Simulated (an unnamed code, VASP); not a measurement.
RbRe in VASP and in the unnamed code

```
CELL_PARAMETERS angstrom
0.00000 3.14049 3.14049
3.14049 0.00000 3.14049
3.14049 3.14049 0.00000
ATOMIC_POSITIONS crystal
Rb 0.00000 0.00000 0.00000
Re 0.50000 0.50000 0.50000
```

Alike in both runs: task single point; functional PBE; k mesh 9 × 9 × 9; no spin polarisation.

```csv
,VASP,unnamed code
version,VASP 6.6.1,unnamed code
potentials or method,"VASP PAW PBE potentials, release 64 (Rb_sv, Re)",PAW plane waves
plane-wave cutoff (eV),520,420
occupations,"fermi-dirac, width 0.1 eV",fermi-dirac
valence electrons in the cell,16,24
```

|  | VASP | unnamed code | unnamed code less VASP |
| --- | --- | --- | --- |
| pressure (GPa) | 2.8 | 2.7 | -0.07 |

The two sets of potentials don't hold the same shells in valence.

The runs have no spin-orbit coupling, so splittings on Re are missing.
